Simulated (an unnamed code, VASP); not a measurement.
# Ge (Sigma19 (331)[1-10] symmetric tilt boundary in Ge) in two plane-wave programs

One calculation is typed for both programs; each brings its own data sets. How far apart do they land? The cell is taken from a series of runs on this material, whose earlier steps may have relaxed, scaled, displaced or heated it; both programs get it as it stands.

Main program and level: unnamed code; plane waves, with VASP 6.6.1 beside it; PBE.

## Step 1: Set-up

The cell holds 62 atoms: 62 Ge. Cell: a = 8.146 Å, b = 9.107 Å, c = 20.740 Å, α = 90.0°, β = 90.0°, γ = 77.1°. It derives from Ge. Two grains of Ge, one the mirror image of the other in the boundary plane, two boundaries a cell; of 6 trial joints (lateral shifts, openings, close atoms taken out) the lowest after a short relaxation with the MACE-MP-0b2 potential was kept (shift [0, 0] of the surface cell, opening 0.00 A, one of each pair under 1.49 A removed), then its atoms and the cell's length along the normal were relaxed with that potential. Lattice constants are starting values near those of PBE. The structure's axis is c.

## Step 2: unnamed code: single point, PBE

The unnamed code runs on its default PAW (the set named soft_2) files.

With cell and atoms fixed, the geometry can't cause a difference; cores, projectors, grids and the points listed under the comparison can.

File input.yaml:

```yaml
crystal:
  lattice:
    - [8.14587, 0.0, 0.0]
    - [2.03647, 8.87676, 0.0]
    - [0.0, 0.0, 20.74028]
  atoms:
    - { symbol: Ge, position: [0.1393, 0.45022, 0.99881] }
    - { symbol: Ge, position: [0.02588, 0.89571, 0.05797] }
    - { symbol: Ge, position: [0.31632, 0.73338, 0.06442] }
    - { symbol: Ge, position: [0.18043, 0.27877, 0.1008] }
    - { symbol: Ge, position: [0.46977, 0.12172, 0.12421] }
    - { symbol: Ge, position: [0.34432, 0.62093, 0.174] }
    - { symbol: Ge, position: [0.13247, 0.46741, 0.19037] }
    - { symbol: Ge, position: [0.00096, 0.99887, 0.2327] }
    - { symbol: Ge, position: [0.29055, 0.84016, 0.25084] }
    - { symbol: Ge, position: [0.15775, 0.36737, 0.30231] }
    - { symbol: Ge, position: [0.44694, 0.20996, 0.31013] }
    - { symbol: Ge, position: [0.31846, 0.72909, 0.36453] }
    - { symbol: Ge, position: [0.10701, 0.57441, 0.38639] }
    - { symbol: Ge, position: [0.47507, 0.09859, 0.41589] }
    - { symbol: Ge, position: [0.26268, 0.94857, 0.439] }
    - { symbol: Ge, position: [0.1362, 0.4541, 0.49947] }
    - { symbol: Ge, position: [0.42585, 0.29482, 0.49946] }
    - { symbol: Ge, position: [0.02637, 0.89268, 0.94071] }
    - { symbol: Ge, position: [0.31708, 0.72928, 0.9358] }
    - { symbol: Ge, position: [0.181, 0.27614, 0.89797] }
    - { symbol: Ge, position: [0.47033, 0.11912, 0.87466] }
    - { symbol: Ge, position: [0.34474, 0.61934, 0.8254] }
    - { symbol: Ge, position: [0.1329, 0.46581, 0.80873] }
    - { symbol: Ge, position: [0.00128, 0.99754, 0.76611] }
    - { symbol: Ge, position: [0.29092, 0.83872, 0.74836] }
    - { symbol: Ge, position: [0.15791, 0.36664, 0.69666] }
    - { symbol: Ge, position: [0.44714, 0.20912, 0.68884] }
    - { symbol: Ge, position: [0.31857, 0.72841, 0.63454] }
    - { symbol: Ge, position: [0.10709, 0.57386, 0.61259] }
    - { symbol: Ge, position: [0.47512, 0.09838, 0.58301] }
    - { symbol: Ge, position: [0.26276, 0.94825, 0.56003] }
    - { symbol: Ge, position: [0.6393, 0.45022, 0.99881] }
    - { symbol: Ge, position: [0.52588, 0.89571, 0.05797] }
    - { symbol: Ge, position: [0.81632, 0.73338, 0.06442] }
    - { symbol: Ge, position: [0.68043, 0.27877, 0.1008] }
    - { symbol: Ge, position: [0.96977, 0.12172, 0.12421] }
    - { symbol: Ge, position: [0.84432, 0.62093, 0.174] }
    - { symbol: Ge, position: [0.63247, 0.46741, 0.19037] }
    - { symbol: Ge, position: [0.50096, 0.99887, 0.2327] }
    - { symbol: Ge, position: [0.79055, 0.84016, 0.25084] }
    - { symbol: Ge, position: [0.65775, 0.36737, 0.30231] }
    - { symbol: Ge, position: [0.94694, 0.20996, 0.31013] }
    - { symbol: Ge, position: [0.81846, 0.72909, 0.36453] }
    - { symbol: Ge, position: [0.60701, 0.57441, 0.38639] }
    - { symbol: Ge, position: [0.97507, 0.09859, 0.41589] }
    - { symbol: Ge, position: [0.76268, 0.94857, 0.439] }
    - { symbol: Ge, position: [0.6362, 0.4541, 0.49947] }
    - { symbol: Ge, position: [0.92585, 0.29482, 0.49946] }
    - { symbol: Ge, position: [0.52637, 0.89268, 0.94071] }
    - { symbol: Ge, position: [0.81708, 0.72928, 0.9358] }
    - { symbol: Ge, position: [0.681, 0.27614, 0.89797] }
    - { symbol: Ge, position: [0.97033, 0.11912, 0.87466] }
    - { symbol: Ge, position: [0.84474, 0.61934, 0.8254] }
    - { symbol: Ge, position: [0.6329, 0.46581, 0.80873] }
    - { symbol: Ge, position: [0.50128, 0.99754, 0.76611] }
    - { symbol: Ge, position: [0.79092, 0.83872, 0.74836] }
    - { symbol: Ge, position: [0.65791, 0.36664, 0.69666] }
    - { symbol: Ge, position: [0.94714, 0.20912, 0.68884] }
    - { symbol: Ge, position: [0.81857, 0.72841, 0.63454] }
    - { symbol: Ge, position: [0.60709, 0.57386, 0.61259] }
    - { symbol: Ge, position: [0.97512, 0.09838, 0.58301] }
    - { symbol: Ge, position: [0.76276, 0.94825, 0.56003] }
kpoints:
  mp_grid: { grid: [4, 3, 1] }
hamiltonian:
  xc: pbe
scf:
  occupations: { method: fermi_dirac, width: 0.025 }
output:
  forces: true
  stress: true
  populations: true
  dos:
    method: { smearing: { sigma: 0.08 } }
    de: 0.1
    projected:
      site_lists:
        Ge: [Ge]
        lower_grain: [0, 1, 2, 3, 4, 5, 6, 7, 8, 9, 10, 11, 12, 13, 14, 15, 16, 31, 32, 33, 34, 35, 36, 37, 38, 39, 40, 41, 42, 43, 44, 45, 46, 47]
        upper_grain: [17, 18, 19, 20, 21, 22, 23, 24, 25, 26, 27, 28, 29, 30, 48, 49, 50, 51, 52, 53, 54, 55, 56, 57, 58, 59, 60, 61]
  eigenvalues: true
  write_density: true
  write_potential: true
  volumetric_format: npy
```

On the command line:

```bash
$ dft run input.yaml --threads 5 --pin off --max-ram 76800MiB --backend cuda --events-out ev --progress --plain --runs-dir out
```

Numbers of over 12 decimals in the logs are rounded to 6 here.

Output:

```text
Engine: dft, x86_64-unknown-linux-gnu
Pseudopotentials: kind: paw
Pseudopotential: Ge, paw, valence charge 14, recommended cutoff 420 eV (normal), Ge.paw
Functional definition: PBE
  parameter kappa = 0.804
  parameter beta = 0.066725
  exchange = pbe_x(kappa = kappa, mu = beta*pi^2/3)
  correlation = pbe_c(beta = beta)
concurrent solve slots: 4 of 5 are kept, ahead of what memory takes: no pass of the eigensolver takes more rounds on 4
device memory: the entry about to start is reckoned to put 26.2 GiB on a device that reports 44.6 GiB free
GPU FFT provider: cuFFT
GPU libraries: cuBLAS 13.8.2, cuFFT 12.4.0, cuSOLVER 12.3.4
Crystal: 62 atoms, lattice volume = 1499.708 Å³
Basis set: ecut = 420 eV, 29263 PW (Γ), exchange–correlation on 120×128×288 points (8 copies of the dense FFT grid, shifted against one another)
Bands: 521, of which v1, the nominal top of the filled ones, is band 434 counted from 1 (433 counted from 0)
Symmetry: 2 space group operations
Space group: P1 (ITA 1), of the structure as read, at distance tolerance 1.1e-4 Å
k-points: 7 of 12 (time reversal used)
Non-local potential: Ge, projectors of the file, l = 0: 2, l = 1: 2, l = 2: 3, l = 3: 1
PAW form: soft (Blöchl's): semilocal exchange-correlation on the pseudo side does not see the compensation charge
PAW one-centre angular grid: Ge, 590 points (default); XC on 64 Gauss nodes
Initial density: superposition of atomic densities (neutral atoms: chi_scale 0, normalization atom), corrected by the library's trained network
Initial wavefunctions: pseudopotential atomic-orbital guess
GPU buffer pool allocated for 552960 grid points (all kernels)
GPU transforms: local potential and band sums: pruned to the plane-wave sphere, on 60×64×144
Functional: x = pbe(κ = 0.804, μ = 0.219515), c = pbe(β = 0.066725)
SCF iter   1: F=—  HF=-266283.055322 eV  |F-HF|=—  |Δ(HF+E_count)|=         —  Δρ=2.19e-3  dr2=1.84e-1  ethr=1.77e-3  ⟨swp⟩=6.0  Hψ=12915  notcnv=0  defer=18
preconditioner: auto → LDOS  [metal: Δε(μ)=0.038 eV  Ē_g=22.146 eV  σ=0.025 eV  W_gap=0.35  n_scr=390 (ndim 8)  ℏωp=28.2 eV  f_vac=0.089  D(μ)=10.47/eV (n_scr^D=36)  β→1.0]
SCF iter   2: F=—  HF=-266283.044702 eV  |F-HF|=—  |Δ(HF+E_count)|=   1.06e-2  Δρ=1.55e-3  dr2=1.14e-1  ethr=2.12e-5  ⟨swp⟩=2.1  Hψ=7294  notcnv=0  defer=558
SCF iter   3: F=—  HF=-266283.018746 eV  |F-HF|=—  |Δ(HF+E_count)|=   2.60e-2  Δρ=5.56e-4  dr2=3.18e-2  ethr=1.31e-5  ⟨swp⟩=2.1  Hψ=6080  notcnv=0  defer=558
SCF iter   4: F=—  HF=-266283.015530 eV  |F-HF|=—  |Δ(HF+E_count)|=   3.22e-3  Δρ=2.42e-4  dr2=3.11e-3  ethr=3.66e-6  ⟨swp⟩=2.0  Hψ=3861  notcnv=0  defer=558
SCF iter   5: F=—  HF=-266283.011664 eV  |F-HF|=—  |Δ(HF+E_count)|=   3.87e-3  Δρ=1.11e-4  dr2=8.88e-4  ethr=3.59e-7  ⟨swp⟩=2.1  Hψ=5879  notcnv=0  defer=558
SCF iter   6: F=—  HF=-266283.013042 eV  |F-HF|=—  |Δ(HF+E_count)|=   1.38e-3  Δρ=5.68e-5  dr2=2.46e-4  ethr=1.02e-7  ⟨swp⟩=2.0  Hψ=3750  notcnv=0  defer=558
SCF iter   7: F=—  HF=-266283.011566 eV  |F-HF|=—  |Δ(HF+E_count)|=   1.48e-3  Δρ=2.82e-5  dr2=4.27e-5  ethr=2.84e-8  ⟨swp⟩=2.0  Hψ=3751  notcnv=0  defer=558
SCF iter   8: F=—  HF=-266283.013387 eV  |F-HF|=—  |Δ(HF+E_count)|=   1.82e-3  Δρ=1.10e-5  dr2=7.79e-6  ethr=4.92e-9  ⟨swp⟩=2.0  Hψ=4192  notcnv=0  defer=558
SCF iter   9: F=—  HF=-266283.013387 eV  |F-HF|=—  |Δ(HF+E_count)|=   3.63e-7  Δρ=4.67e-6  dr2=8.75e-7  ethr=8.97e-10  ⟨swp⟩=2.0  Hψ=3752  notcnv=0  defer=558
SCF iter  10: F=—  HF=-266283.013387 eV  |F-HF|=—  |Δ(HF+E_count)|=   1.40e-7  Δρ=2.09e-6  dr2=2.29e-7  ethr=1.01e-10  ⟨swp⟩=2.0  Hψ=3880  notcnv=0  defer=558
SCF iter  11: F=-266283.013387 eV  HF=-266283.013387 eV  |F-HF|=1.59e-8  |Δ(HF+E_count)|=   1.12e-8  Δρ=8.68e-7  dr2=2.95e-8  ethr=1.15e-11  ⟨swp⟩=16.3  Hψ=33456  notcnv=0
SCF 1 converged in 11 iterations: F = -266283.013387 eV  dr2 = 2.95e-8
  greatest PAW one-centre occupation: 0.998 electrons in one spin orbital (limit 2), on the Ge atom at site 31 (counted from 0), in its partial waves of l = 2
SCF converged after 11 iterations
Free energy (F): -266283.013387 eV
Harris-Foulkes:  -266283.013387 eV  (|F-HF|=1.59e-8)
Internal energy: -266282.986992 eV  (E = F + TS)
E sigma→0 (E₀):  -266283.000190 eV
Entropy (-TS):   -0.026395 eV (-0.426 meV/atom)
Fermi energy:    7.384081 eV
--- Per-component energies (eV) ---
  E_band       = -9914.045863
  E_kinetic    = 6869.514790
  E_local      = -158057.806249  (includes V_loc(G=0)·N_el)
  E_nonlocal   = 25911.533794
  E_hartree    = 69341.060497
  E_xc         = -4667.248057
  E_vxc        = -3980.045816  (∫ρ·V_xc dr)
  E_paw        = -125197.811000  (= ΣΔE_a)
  E_vpaw       = -19339.393157  (= ΣTr[D̂ρ^β])
  E_aug_tail   = 0.019823  (compensation charges beyond the density's cutoff)
  E_ewald      = -80482.250590
  E_smearing   = -0.026395  (= −TS)
  E_closure    = -0.000000  (closes the sum)
  Σ components = -266283.013387   (vs F -266283.013387, Δ=0.00e0)
[...]
k-point 6: bands = [... 430 lower, 6.7965, 6.9562, 6.9734, 7.2063, 7.8700, 7.9384, 8.0172, 8.1935, ... 83 higher]
--- Löwdin populations: 62 sites ---
  site symbol       q [e]
     0     Ge     14.0186
     1     Ge     13.9911
     2     Ge     13.9542
     3     Ge     13.9911
     4     Ge     13.9713
     5     Ge     13.9763
     6     Ge     13.9860
     7     Ge     13.9797
     8     Ge     13.9657
     9     Ge     13.9742
    10     Ge     13.9797
    11     Ge     13.9729
    12     Ge     13.9721
    13     Ge     13.9789
    14     Ge     13.9905
    15     Ge     13.9724
    16     Ge     13.9970
    17     Ge     13.9910
    18     Ge     13.9603
    19     Ge     13.9914
    20     Ge     13.9713
    21     Ge     13.9740
    22     Ge     13.9863
    23     Ge     13.9798
[...]
54     Ge     13.9798
    55     Ge     13.9662
    56     Ge     13.9740
    57     Ge     13.9796
    58     Ge     13.9725
    59     Ge     13.9721
    60     Ge     13.9787
    61     Ge     13.9908
  spilling = 0.001476 (of n_electrons = 868.000000)
```

Wall time 13 s (1 × NVIDIA H100 80GB HBM3 with 5 threads of AMD EPYC 7R13 (Zen 3), shared host); peak memory 2.6 GiB.

The column dr2 measures how far the density is from self-consistency, as an energy; F and HF (Harris–Foulkes) agree once it is small.

## Step 3: VASP: single point, PBE

The same cell, functional, mesh and smearing now go to VASP, with its own data sets.

Lines of VASP's logs that name or quote its potential files are left out.

File INCAR:

```
SYSTEM = Ge
PREC = Accurate
ENCUT = 500
EDIFF = 1E-06
NELM = 120
ISMEAR = -1
SIGMA = 0.025
LREAL = Auto
ALGO = Normal
GGA = PE
NBANDS = 503
LORBIT = 11
LWAVE = .FALSE.
LCHARG = .FALSE.
ISIF = 2
LASPH = .TRUE.
GGA_COMPAT = .FALSE.
```

File POSCAR:

```
Ge
1.0
    8.1458700000      0.0000000000      0.0000000000
    2.0364700000      8.8767600000      0.0000000000
    0.0000000000      0.0000000000     20.7402800000
Ge
62
Direct
    0.1393000000      0.4502200000      0.9988100000
    0.0258800000      0.8957100000      0.0579700000
    0.3163200000      0.7333800000      0.0644200000
    0.1804300000      0.2787700000      0.1008000000
    0.4697700000      0.1217200000      0.1242100000
    0.3443200000      0.6209300000      0.1740000000
    0.1324700000      0.4674100000      0.1903700000
    0.0009600000      0.9988700000      0.2327000000
    0.2905500000      0.8401600000      0.2508400000
    0.1577500000      0.3673700000      0.3023100000
    0.4469400000      0.2099600000      0.3101300000
    0.3184600000      0.7290900000      0.3645300000
    0.1070100000      0.5744100000      0.3863900000
    0.4750700000      0.0985900000      0.4158900000
    0.2626800000      0.9485700000      0.4390000000
    0.1362000000      0.4541000000      0.4994700000
    0.4258500000      0.2948200000      0.4994600000
    0.0263700000      0.8926800000      0.9407100000
    0.3170800000      0.7292800000      0.9358000000
    0.1810000000      0.2761400000      0.8979700000
    0.4703300000      0.1191200000      0.8746600000
    0.3447400000      0.6193400000      0.8254000000
    0.1329000000      0.4658100000      0.8087300000
    0.0012800000      0.9975400000      0.7661100000
    0.2909200000      0.8387200000      0.7483600000
    0.1579100000      0.3666400000      0.6966600000
    0.4471400000      0.2091200000      0.6888400000
    0.3185700000      0.7284100000      0.6345400000
    0.1070900000      0.5738600000      0.6125900000
    0.4751200000      0.0983800000      0.5830100000
    0.2627600000      0.9482500000      0.5600300000
    0.6393000000      0.4502200000      0.9988100000
    0.5258800000      0.8957100000      0.0579700000
    0.8163200000      0.7333800000      0.0644200000
    0.6804300000      0.2787700000      0.1008000000
    0.9697700000      0.1217200000      0.1242100000
    0.8443200000      0.6209300000      0.1740000000
    0.6324700000      0.4674100000      0.1903700000
    0.5009600000      0.9988700000      0.2327000000
    0.7905500000      0.8401600000      0.2508400000
    0.6577500000      0.3673700000      0.3023100000
    0.9469400000      0.2099600000      0.3101300000
    0.8184600000      0.7290900000      0.3645300000
    0.6070100000      0.5744100000      0.3863900000
    0.9750700000      0.0985900000      0.4158900000
    0.7626800000      0.9485700000      0.4390000000
    0.6362000000      0.4541000000      0.4994700000
    0.9258500000      0.2948200000      0.4994600000
    0.5263700000      0.8926800000      0.9407100000
    0.8170800000      0.7292800000      0.9358000000
    0.6810000000      0.2761400000      0.8979700000
    0.9703300000      0.1191200000      0.8746600000
    0.8447400000      0.6193400000      0.8254000000
    0.6329000000      0.4658100000      0.8087300000
    0.5012800000      0.9975400000      0.7661100000
    0.7909200000      0.8387200000      0.7483600000
    0.6579100000      0.3666400000      0.6966600000
    0.9471400000      0.2091200000      0.6888400000
    0.8185700000      0.7284100000      0.6345400000
    0.6070900000      0.5738600000      0.6125900000
    0.9751200000      0.0983800000      0.5830100000
    0.7627600000      0.9482500000      0.5600300000
```

File KPOINTS:

```
Automatic mesh
0
Gamma
4 3 1
0 0 0
```

The projector-augmented-wave data sets are Ge_d (PBE family, release 64).

On the command line:

```bash
$ export OMP_NUM_THREADS=3
$ mpirun -np 1 vasp_std
```

Output:

```text
[banner, memory and clock lines left out]
running    1 mpi-ranks, on    1 nodes
[...]
Offloading initialized ...    1 GPUs detected
[...]
LDA part: xc-table for (Slater+PW92), standard interpolation
 POSCAR, INCAR and KPOINTS ok, starting setup
[...]
entering main loop
       N       E                     dE             d eps       ncg     rms          rms(c)
DAV:   1     0.155283002375E+05    0.15528E+05   -0.32663E+05  7234   0.461E+03
DAV:   2     0.337617067797E+04   -0.12152E+05   -0.11806E+05  7042   0.110E+03
DAV:   3     0.329096580522E+03   -0.30471E+04   -0.29265E+04  7058   0.305E+02
DAV:   4    -0.226537657636E+03   -0.55563E+03   -0.51507E+03  7885   0.124E+02
[...]
DAV:  18    -0.274164968665E+03   -0.10185E-04   -0.93287E-05  8044   0.359E-02    0.311E-03
DAV:  19    -0.274164970234E+03   -0.15695E-05   -0.16583E-05  6740   0.240E-02    0.217E-03
DAV:  20    -0.274164970728E+03   -0.49408E-06   -0.56581E-06  6012   0.166E-02
   1 F= -.27416497E+03 E0= -.27415169E+03  d E =-.265636E-01
```

Parts of OUTCAR (step 3):

```text
  Total       -0.3673471      6.4229764      3.5123269     -0.1290770      0.4976141      0.0161909
  in kB       -0.3924467      6.8618361      3.7523120     -0.1378964      0.5316143      0.0172971
  external PRESSURE =       3.4072338 kB  Pullay stress =       0.0000000 kB

 POSITION                                       TOTAL-FORCE (eV/Angst)
 -----------------------------------------------------------------------------------
      2.05158      3.99649     20.71560        -0.003286     -0.036542      0.003907
      2.03490      7.95100      1.20231        -0.002628      0.113931     -0.005657
      4.07021      6.51004      1.33609         0.006950     -0.087700      0.059540
      2.03747      2.47457      2.09062        -0.002223      0.027346     -0.023638
      4.07456      1.08048      2.57615        -0.003782     -0.041115     -0.015761
      4.06929      5.51185      3.60881        -0.007135      0.009223      0.025293
      2.03095      4.14909      3.94833         0.016600     -0.038322      0.054694
      2.04199      8.86673      4.82626        -0.006138      0.110096     -0.001387
      4.07774      7.45790      5.20249        -0.003660     -0.059022      0.007034
      2.03315      3.26106      6.26999        -0.005122      0.077702     -0.028959
      4.06829      1.86376      6.43218         0.013248     -0.085127     -0.040941
      4.07890      6.47196      7.56045        -0.008114      0.058569      0.009973
      2.04146      5.09890      8.01384        -0.003892     -0.056092      0.010807
      4.07063      0.87516      8.62568         0.010523      0.056295      0.011806
[...]
-----------------------------------------------------------------------------------
    total drift:                               -0.005358     -0.006890      0.005592

  FREE ENERGIE OF THE ION-ELECTRON SYSTEM (eV)
  ---------------------------------------------------
  free  energy   TOTEN  =      -274.1649707284 eV

  energy  without entropy=     -274.1384071562  energy(sigma->0) =     -274.15168894

[... 2 further parts left out ...]
```

The run ends at a pressure of 0.34 GPa, with forces up to 0.12 eV/Å.

## Step 4: Differences

Known differences besides the potentials themselves: the cutoff is 420 eV in the unnamed code and 500 eV in VASP (PREC = Accurate, projectors in real space). Total energies have different zeros and are not compared.

The two programs side by side:

```csv
quantity,unnamed code,VASP,difference
pressure (GPa),0.45,0.34,+0.11
```

Forces on 9 of the 62 atoms, those with the largest forces and the largest differences (eV/Å; atoms numbered as in POSCAR):

```csv
atom,"unnamed code x, y, z","VASP x, y, z"
Ge2,"-0.003, 0.111, -0.006","-0.003, 0.114, -0.006"
Ge3,"0.007, -0.088, 0.055","0.007, -0.088, 0.060"
Ge18,"0.000, 0.118, 0.008","0.000, 0.120, 0.008"
Ge19,"0.006, -0.092, -0.063","0.006, -0.092, -0.067"
Ge33,"-0.003, 0.111, -0.006","-0.003, 0.114, -0.006"
Ge34,"0.007, -0.088, 0.055","0.007, -0.088, 0.060"
Ge49,"0.000, 0.118, 0.008","0.000, 0.120, 0.008"
Ge50,"0.006, -0.092, -0.063","0.006, -0.092, -0.067"
Ge55,"-0.006, 0.111, -0.001","-0.005, 0.111, -0.004"
```

The forces differ by 1.6 meV/Å r.m.s., which is 3.6 % of the r.m.s. force of 0.044 eV/Å (both taken over all components).

## Step 5: Summary of results

```json
{"r.m.s. force difference (single point, PBE)": "1.6 meV/Å"}
```

In words: The r.m.s. force difference is 1.6 meV/Å (single point, PBE), within the 12 meV/Å picked in this series as the mark of a large difference. How closely two codes agree says nothing of how well the functional describes the real material.

[Lines on the potential files, build, host, timing and source positions are cut from VASP's logs without a mark.]

[Logs are printed without paths, hosts, clocks, repeated set-up lines and the standing remarks that a program may print on its own settings, such as how far it seeks lower states.]

[Hosts, paths, dates, database ids (printed as entryN), source tags and the programs' standing remarks are cut or masked in the printed files.]

[VASP runs that did not converge can be left out without a line of their own.]
